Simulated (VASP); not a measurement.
## SrZrO₃ (strained cubic perovskite), PBE single-point calculation: the unnamed code's output and VASP's

```xyz
5
Lattice="4.1062 0.0000 0.0000 0.0000 4.1062 0.0000 0.0000 0.0000 4.1669" Properties=species:S:1:pos:R:3 pbc="T T T"
Sr    0.0000    0.0000    0.0000
Zr    2.0531    2.0531    2.0835
O     2.0531    2.0531    0.0000
O     2.0531    0.0000    2.0835
O     0.0000    2.0531    2.0835
```

The unnamed code printed

```
SCF 1 converged in 6 iterations: F = -9439.112786 eV  dr2 = 5.97e-8
  greatest PAW one-centre occupation: 0.995 electrons in one spin orbital (limit 2), on the Zr atom at site 1 (counted from 0), in its partial waves of l = 0
NSCF: frozen V_eff on 4 k-points
SCF converged after 6 iterations
Free energy (F): -9439.112786 eV
Harris-Foulkes:  -9439.112786 eV  (|F-HF|=1.73e-8)
Internal energy: -9439.112786 eV  (E = F + TS)
E sigma→0 (E₀):  -9439.112786 eV
Fermi energy:    10.935500 eV
--- Per-component energies (eV) ---
  E_band       = -163.873207
  E_kinetic    = 1111.457033
  E_local      = -2276.899019  (includes V_loc(G=0)·N_el)
  E_nonlocal   = 420.665331
  E_hartree    = 724.409571
  E_xc         = -561.156740
  E_vxc        = -641.668916  (∫ρ·V_xc dr)
  E_paw        = -6121.515779  (= ΣΔE_a)
  E_vpaw       = -226.253250  (= ΣTr[D̂ρ^β])
  E_aug_tail   = 0.007479  (compensation charges beyond the density's cutoff)
  E_ewald      = -2736.080663
  E_smearing   = -0.000000  (= −TS)
  E_closure    = 0.000000  (closes the sum)
  Σ components = -9439.112786   (vs F -9439.112786, Δ=0.00e0)
--- Forces (eV/Å), atoms counted from 1 ---
  atom   1  Sr    -0.00000000     0.00000000     0.00000000
  atom   2  Zr     0.00000000    -0.00000000     0.00000000
  atom   3  O      0.00000000     0.00000000     0.00000000
  atom   4  O      0.00000000    -0.00000000     0.00000000
  atom   5  O      0.00000000     0.00000000     0.00000000
  max |Σ_I F_I| component: 6.57e-29 eV/Å
--- Stress (GPa, compression-positive) ---
        6.812055       0.000000       0.000000
        0.000000       6.812055       0.000000
        0.000000       0.000000       2.876778
  P = ⅓ Tr σ = 5.5003 GPa (55.003 kbar)
--- Band table (eV; the first three rows and the last of 40) ---
  k-point 0: bands = ["-37.5201", "-24.1427", "-15.7586", "-15.7586", "-15.7295", "-7.3918", "-7.0335", "-6.9549", "-6.1036", "-6.0911", "-6.0911", "7.3851", "7.4818", "7.4818", "8.1787", "8.2288", "8.2288", "8.9390", "8.9840", "8.9840", "12.6124", "12.6124", "12.6739", "13.9264", "14.2004"]
  k-point 1: bands = ["-37.5192", "-24.1409", "-15.8008", "-15.7566", "-15.7566", "-7.4708", "-7.0280", "-6.7528", "-6.0877", "-6.0877", "-5.9547", "7.0711", "7.4230", "7.4230", "7.9882", "7.9882", "8.0081", "8.1558", "8.9261", "8.9261", "12.7649", "13.2028", "13.2028", "14.4565", "14.5771"]
  k-point 2: bands = ["-37.5175", "-24.1373", "-15.9367", "-15.7526", "-15.7526", "-7.6610", "-7.0171", "-6.2201", "-6.0810", "-6.0810", "-5.7211", "6.1119", "7.2745", "7.3085", "7.3085", "7.5753", "7.5753", "7.7061", "8.8667", "8.8667", "12.9716", "14.4032", "14.4032", "15.2402", "15.3407"]
  k-point 39: bands = ["-37.5079", "-24.1165", "-16.0649", "-16.0649", "-15.9863", "-6.2502", "-6.2502", "-6.2380", "-5.9021", "-5.8467", "-5.8467", "5.2577", "5.3849", "5.6936", "5.7604", "5.7962", "5.7962", "9.2227", "9.2227", "9.2508", "15.3928", "15.3928", "15.4654", "16.5952", "16.5952"]
```

The two codes use different PAW datasets and cutoffs. VASP's cell holds 40 valence electrons and the unnamed code's 40. The unnamed code's stress includes a Pulay correction; VASP's doesn't.

Q: What does VASP give for the same cell and level of theory?

A: gap between bands v and c 3.35 eV; least direct gap 3.62 eV; pressure 5.9 GPa.

From OUTCAR

```
k-points           NKPTS =     40   k-points in BZ     NKDIM =     40   number of bands    NBANDS=     28

   NELECT =      40.0000    total number of electrons

   dimension x,y,z NGX =    32 NGY =   32 NGZ =   32
   dimension x,y,z NGXF=    64 NGYF=   64 NGZF=   64

  energy-cutoff  :      520.00
  volume of cell :       70.26
      direct lattice vectors                 reciprocal lattice vectors
     4.106190919  0.000000000  0.000000000     0.243534706  0.000000000  0.000000000
     0.000000000  4.106190919  0.000000000     0.000000000  0.243534706  0.000000000
     0.000000000  0.000000000  4.166930882     0.000000000  0.000000000  0.239984782

 k-points in reciprocal lattice and weights: KPOINTS created by Atomic Simulation Env
   0.00000000  0.00000000  0.00000000       0.005
   0.16666667  0.00000000  0.00000000       0.019
   0.33333333  0.00000000  0.00000000       0.019
   0.50000000  0.00000000  0.00000000       0.009
   0.16666667  0.16666667  0.00000000       0.019
   0.33333333  0.16666667  0.00000000       0.037
   0.50000000  0.16666667  0.00000000       0.019
   0.33333333  0.33333333  0.00000000       0.019
   ...

 E-fermi :   4.4558

 k-point     1 :       0.0000    0.0000    0.0000
  band No.  band energies     occupation
      1     -42.8960      2.00000
      2     -29.5647      2.00000
      3     -21.1265      2.00000
      4     -21.1265      2.00000
      5     -21.0995      2.00000
      6     -12.7531      2.00000
      7     -12.3948      2.00000
      8     -12.3171      2.00000
      9     -11.5222      2.00000
     10     -11.5096      2.00000
     11     -11.5096      2.00000
     12       2.0252      2.00000
     13       2.1226      2.00000
     14       2.1226      2.00000
     15       2.8249      2.00000
     16       2.8753      2.00000
     17       2.8753      2.00000
     18       3.5768      2.00000
     19       3.6227      2.00000
     20       3.6227      2.00000
     21       7.2406      0.00000
     22       7.2406      0.00000
     23       7.3027      0.00000
     24       8.5639      0.00000
     25       8.8177      0.00000
     26       8.9251      0.00000
     27      11.6933      0.00000
     28      11.9044      0.00000

 k-point     2 :       0.1667    0.0000    0.0000
  band No.  band energies     occupation
      1     -42.8948      2.00000
      2     -29.5625      2.00000
      3     -21.2115      2.00000
      4     -21.1241      2.00000
      5     -21.0972      2.00000
      6     -12.8057      2.00000
      7     -12.3322      2.00000
      8     -12.1780      2.00000
      9     -11.5182      2.00000
     10     -11.5054      2.00000
     11     -11.3473      2.00000
     12       1.7721      2.00000
     13       1.9586      2.00000
     14       2.0465      2.00000
     15       2.5632      2.00000
     16       2.6184      2.00000
     17       2.6863      2.00000
     18       2.8071      2.00000
     19       3.5147      2.00000
     20       3.5638      2.00000
     21       7.3412      0.00000
     22       7.8743      0.00000
     23       7.9299      0.00000
     24       9.0977      0.00000
     25       9.2343      0.00000
     26       9.3176      0.00000
     27      11.7404      0.00000
     28      11.8489      0.00000

 k-point     3 :       0.3333    0.0000    0.0000
  band No.  band energies     occupation
      1     -42.8924      2.00000
      2     -29.5582      2.00000
      3     -21.3722      2.00000
      4     -21.1195      2.00000
      5     -21.0925      2.00000
      6     -13.0052      2.00000
      7     -12.3214      2.00000
      8     -11.5729      2.00000
      9     -11.5103      2.00000
     10     -11.4970      2.00000
     11     -11.1020      2.00000
     12       0.6736      2.00000
     13       1.8196      2.00000
     14       1.8766      2.00000
     15       1.9359      2.00000
     16       2.1296      2.00000
     17       2.2092      2.00000
     18       2.3561      2.00000
     19       3.4534      2.00000
     20       3.5030      2.00000
     21       7.5723      0.00000
     22       9.1555      0.00000
     23       9.1947      0.00000
     24       9.9028      0.00000
     25      10.1046      0.00000
     26      10.6561      0.00000
     27      11.3149      0.00000
     28      11.7535      0.00000

 ...

  Total        3.1522379      3.1522379      1.4021659      0.0000000     -0.0000000      0.0000000
  in kB       71.8844558     71.8844558     31.9753572      0.0000000     -0.0000000      0.0000000
  external PRESSURE =      58.5814230 kB  Pullay stress =       0.0000000 kB

 POSITION                                       TOTAL-FORCE (eV/Angst)
 -----------------------------------------------------------------------------------
      0.00000      0.00000      0.00000         0.000000      0.000000      0.000000
      2.05310      2.05310      2.08347         0.000000      0.000000      0.000000
      2.05310      2.05310      0.00000         0.000000      0.000000      0.000000
      2.05310      0.00000      2.08347         0.000000      0.000000      0.000000
      0.00000      2.05310      2.08347         0.000000      0.000000      0.000000
 -----------------------------------------------------------------------------------
    total drift:                                0.000000     -0.000000     -0.000000

  FREE ENERGIE OF THE ION-ELECTRON SYSTEM (eV)
  ---------------------------------------------------
  free  energy   TOTEN  =       -41.2936969065 eV

  energy  without entropy=      -41.2936969065  energy(sigma->0) =      -41.29369691
```

Timing: the PBE single point behind this (5 atoms in its input) took 69 s of wall time on one MPI rank of Intel Xeon Platinum 8488C. The command was `mpirun -np 1 vasp_std`. The host was shared with other jobs, which can slow a run.
